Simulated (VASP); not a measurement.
# Sr2Zn2As3 (P1) in VASP: further runs, part 2 of 2

VASP 6.6.1.

## (3) Single point, PBE

INCAR

```
ALGO = Normal
EDIFF = 1E-6
ENCUT = 520
GGA = PE
ISIF = 2
ISMEAR = -1
LASPH = T
LCHARG = T
LELF = T
LREAL = F
LVHAR = T
LWAVE = F
NBANDS = 72
NELM = 100
PREC = Accurate
SIGMA = 0.1
```

KPOINTS

```
k-points
0
Gamma
  4 2 2
```

POSCAR

```
Sr2Zn2As3
1.0
    0.0085260000      4.1508470000     -0.0563470000
    8.1803040000     -2.0592590000      0.2735730000
   -1.3309060000      2.2003920000    -10.0229450000
Sr Zn As
4 4 6
Direct
    0.2578293363      0.8399511505      0.3081404763
    0.8242760587      0.1228329605      0.6493506947
    0.3812141680      0.7278011940      0.9638421124
    0.6116119601      0.2933535986      0.0246653179
    0.1070270599      0.7615743669      0.6779437112
    0.9990500276      0.2579582533      0.3236500790
    0.4445088115      0.4831720942      0.6244561954
    0.6163832601      0.5320413312      0.3573619126
    0.1563698427      0.9966988076      0.8436699903
    0.9639178789      0.9817590082      0.1541818175
    0.1898292413      0.5212806496      0.2156378193
    0.7840927585      0.5100077951      0.7950238266
    0.4213256397      0.2669341357      0.4780567524
    0.6662928980      0.7633054281      0.5659222065
```

Potentials or basis: VASP PAW PBE potentials, release 64 (Sr_sv, Zn, As).

Started as:

```sh
cat potpaw_PBE.64/Sr_sv/POTCAR potpaw_PBE.64/Zn/POTCAR potpaw_PBE.64/As/POTCAR > POTCAR
mpirun -np 1 vasp_std > vasp.out
```

OUTCAR:

```text
EDIFF = 1E-6
   ENCUT = 520
   GGA = PE
   ISIF = 2
   ISMEAR = -1
   LASPH = T
   LREAL = F
   NELM = 100
   PREC = Accurate

 ion  position               nearest neighbor table
   1  0.258  0.840  0.308-  11 2.63  10 2.80  10 3.09  14 3.25   8 3.27   3 3.44   8 3.46  13 3.64
                            14 3.70   6 3.89   5 3.90   6 4.08   2 4.14   2 4.61   4 5.04
   2  0.824  0.123  0.649-  13 2.87  14 2.93   9 3.13   9 3.15  13 3.26  12 3.33   7 3.49   5 3.61
                             6 3.64   5 3.72   7 3.83   4 3.83   1 4.14   1 4.61   3 4.89
   3  0.381  0.728  0.964-  12 2.84  10 3.16   9 3.21  11 3.28  12 3.31   1 3.44   5 3.49  10 3.49
                             9 3.59   7 3.67   5 3.72   4 4.21   4 4.29   4 4.57   2 4.89
   4  0.612  0.293  0.025-  11 3.03  12 3.15   9 3.27  11 3.42  10 3.51   6 3.55   8 3.61   9 3.71
                             2 3.83  10 3.88   6 3.89   3 4.21   3 4.29   3 4.57   1 5.04
   5  0.107  0.762  0.678-   9 2.34  14 2.35  14 2.38  12 2.59   7 2.91   3 3.49   2 3.61   3 3.72
                             2 3.72   1 3.90
   6  0.999  0.258  0.324-  11 2.57  13 2.57  13 2.60  10 2.60   8 3.03   8 3.04   4 3.55   2 3.64
                             4 3.89   1 3.89   1 4.08
[... 1111 lines left out ...]
  -------------------------------------------------------------------------------------
  Total       16.0579878     10.3581287     10.5525127     -1.9154376      1.8224835     -7.3792171
  in kB       76.0881604     49.0803062     50.0013629     -9.0759893      8.6355415    -34.9652184
  external PRESSURE =      58.3899432 kB  Pullay stress =       0.0000000 kB

 VOLUME and BASIS-vectors are now :
 -----------------------------------------------------------------------------
  energy-cutoff  :      520.00
  volume of cell :      338.13
      direct lattice vectors                 reciprocal lattice vectors
     0.008526000  4.150847000 -0.056347000     0.059260727  0.241405568  0.045128096
     8.180304000 -2.059259000  0.273573000     0.122673640 -0.000474515 -0.016393505
    -1.330906000  2.200392000-10.022945000     0.003015185 -0.001370086 -0.100472232

 POSITION                                       TOTAL-FORCE (eV/Angst)
 -----------------------------------------------------------------------------------
      6.46315      0.01856     -2.87321         2.340138      0.717420     -2.327239
      0.14761      4.59732     -6.52125         0.532385     -0.665004     -0.577979
      4.67410      2.20446     -9.48291         0.838925     -0.407993      0.361330
      2.37211      1.98889     -0.20143        -0.867455      0.407717     -0.130051
      5.32854      0.36772     -6.59268        -0.831929     -0.283853     -0.537673
      1.68795      4.32786     -3.22965        -0.462825     -0.032910      0.070408
      3.12519      2.22416     -6.15175         2.214001     -0.498560     -2.923143
      3.88190      2.24924     -3.47100        -0.014669      0.039905     -0.231359
      7.03179      0.45301     -8.19220         1.229026     -0.103135     -1.755015
      7.83410      2.31864     -1.33109         0.943348     -0.796118      1.286376
      3.97886      0.18899     -2.02941        -2.198781     -0.150331      1.018568
      3.12060      3.95378     -7.87314        -1.033269      1.535654      0.089213
      1.55095      2.25108     -4.74225        -2.884754      0.407499      3.447244
      5.49656      2.43909     -5.50093         0.195860     -0.170291      2.209320
 -----------------------------------------------------------------------------------
    total drift:                                0.000188      0.000583      0.000140

  FREE ENERGIE OF THE ION-ELECTRON SYSTEM (eV)
  ---------------------------------------------------
  free  energy   TOTEN  =       -46.3197155505 eV

  energy  without entropy=      -46.1830280117  energy(sigma->0) =      -46.25137178
```

stdout:

```text
POSCAR found type information on POSCAR SrZnAs
 POSCAR found :  3 types and      14 ions
 scaLAPACK will be used
 LDA part: xc-table for (Slater+PW92), standard interpolation
 POSCAR, INCAR and KPOINTS ok, starting setup
 FFT: planning ... GRIDC
 FFT: planning ... GRID_SOFT
 FFT: planning ... GRID
 WAVECAR not read
 entering main loop
```

Run time: 3.6 min. Hardware: 1 thread of Intel Xeon 6975P-C (Granite Rapids), shared host; peak memory 0.55 GiB.

What came out:

* Free energy: -46.3197 eV
* Pressure: 5.8 GPa
* Largest force: 4.513 eV/Å
* Band gap on the k mesh: 0.03 eV (least direct gap 0.18 eV)

Forces on the atoms (eV/Å):
```
Sr   2.340  0.717 -2.327
Sr   0.532 -0.665 -0.578
Sr   0.839 -0.408  0.361
Sr  -0.867  0.408 -0.130
Zn  -0.832 -0.284 -0.538
Zn  -0.463 -0.033  0.070
Zn   2.214 -0.499 -2.923
Zn  -0.015  0.040 -0.231
As   1.229 -0.103 -1.755
As   0.943 -0.796  1.286
As  -2.199 -0.150  1.019
As  -1.033  1.536  0.089
As  -2.885  0.407  3.447
As   0.196 -0.170  2.209
```

Stress tensor (GPa, compression positive):
```
 7.61 -0.91 -3.50
-0.91  4.91  0.86
-3.50  0.86  5.00
```

Caveat: the cell stands under pressure; the smearing spreads over this small gap; forces of over 1 eV/Å act on the atoms, so gaps and moduli don't describe the material at rest. A k mesh can miss the band edges.

## (4) Single point, PBE

INCAR

```
SYSTEM = Sr2Zn2As3
PREC = Accurate
ENCUT = 520
EDIFF = 1E-6
ISMEAR = -1
SIGMA = 0.1
LREAL = .False.
LASPH = .True.
NELM = 100
ALGO = Normal
ISIF = 2
LWAVE = .False.
LCHARG = .True.
GGA = PE
LELF = .True.
LVHAR = .True.
NBANDS = 72
```

KPOINTS

```
regular mesh
0
Gamma
  4 2 2
  0 0 0
```

POSCAR

```
Sr2Zn2As3
1.0
    0.0085260000      4.1508470000     -0.0563470000
    8.1803040000     -2.0592590000      0.2735730000
   -1.3309060000      2.2003920000    -10.0229450000
Sr Zn As
4 4 6
Direct
    0.2573745206      0.8405751360      0.3089297985
    0.8231646182      0.1234430131      0.6499817986
    0.3802943932      0.7277349907      0.9642250054
    0.6120274015      0.2929238995      0.0249324088
    0.1066181067      0.7606412945      0.6777992207
    0.9988365612      0.2579391819      0.3231528011
    0.4439259352      0.4844994917      0.6258631654
    0.6174241854      0.5322952993      0.3574042980
    0.1555420814      0.9974558604      0.8441139468
    0.9644697797      0.9821724878      0.1542502623
    0.1900019237      0.5204809544      0.2150808468
    0.7853994846      0.5100547073      0.7945128195
    0.4210050476      0.2657517521      0.4767328497
    0.6679750911      0.7626578366      0.5646755719
```

Started as:

```sh
cat potpaw_PBE.64/Sr_sv/POTCAR potpaw_PBE.64/Zn/POTCAR potpaw_PBE.64/As/POTCAR > POTCAR
mpirun -np 1 vasp_std > vasp.out
```

Run time: 3.9 min. Hardware: 1 thread of Intel Xeon 6975P-C (Granite Rapids), shared host; peak memory 0.55 GiB.

Results (log left out):

- Free energy: -46.5449 eV
- Pressure: 5.6 GPa
- Largest force: 3.938 eV/Å
- Band gap on the k mesh: 0.03 eV (least direct gap 0.17 eV)

Forces in eV/Å, atoms in the order of the input:
```
Sr   2.223  0.738 -2.262
Sr   0.506 -0.647 -0.530
Sr   0.820 -0.385  0.375
Sr  -0.858  0.415 -0.126
Zn  -0.732 -0.215 -0.555
Zn  -0.461 -0.031  0.056
Zn   1.761 -0.531 -2.524
Zn  -0.044  0.025 -0.209
As   1.140 -0.110 -1.691
As   0.919 -0.800  1.306
As  -2.045 -0.149  0.976
As  -1.027  1.535  0.017
As  -2.476  0.385  3.039
As   0.273 -0.231  2.128
```

Stress tensor (GPa, compression positive):
```
 7.10 -0.90 -3.18
-0.90  4.85  0.82
-3.18  0.82  4.75
```

Levels at points of the mesh, in eV from the valence-band top:
```tsv
k point	band 55	band 56	band 57	band 58	band 59	band 60	band 61	band 62	band 63	band 64
(0.00, 0.00, 0.00)	-0.91	-0.76	-0.23	-0.08	0.00	0.23	1.03	1.17	1.58	2.03
(0.50, 0.00, 0.00)	-1.85	-1.64	-1.18	-1.16	-0.75	0.19	1.40	1.55	1.98	2.07
(0.00, 0.50, 0.00)	-1.11	-0.57	-0.45	-0.33	-0.14	0.03	1.22	1.68	1.94	2.08
(0.50, 0.50, 0.00)	-1.71	-1.60	-1.55	-1.25	-0.76	0.22	1.35	1.50	1.93	2.07
(0.00, 0.00, 0.50)	-0.97	-0.69	-0.37	-0.33	-0.21	0.21	1.26	1.40	1.77	1.91
(0.50, 0.00, 0.50)	-1.80	-1.55	-1.30	-1.26	-0.95	0.13	1.27	1.75	1.93	1.99
(0.00, 0.50, 0.50)	-0.91	-0.80	-0.59	-0.32	-0.09	0.30	0.83	1.25	1.84	2.27
(0.50, 0.50, 0.50)	-1.69	-1.50	-1.38	-1.09	-0.64	0.16	1.23	1.57	1.84	2.17
```

Caveat: the cell stands under pressure; the smearing spreads over this small gap; forces of over 1 eV/Å act on the atoms, so gaps and moduli don't describe the material at rest. A k mesh can miss the band edges.

## (5) The runs side by side

```tsv
cell	gap on the mesh (eV)	pressure (GPa)	largest force (eV/Å)
as given, atomic positions A	0.03	6.1	4.99
as given, atomic positions B	0.03	5.8	4.51
as given, atomic positions C	0.03	5.6	3.94
```

Alike in all rows: task single point; level PBE; potentials or basis VASP PAW PBE potentials, release 64 (Sr_sv, Zn, As); no spin polarisation; k mesh 4 × 2 × 2; cutoff (eV) 520; smearing fermi-dirac 0.1 eV.

Caveats: the cell stands under pressure; the smearing spreads over this small gap; forces of over 1 eV/Å act on the atoms, so gaps and moduli don't describe the material at rest.

Absolute energies hang on the potentials; compare differences alone.
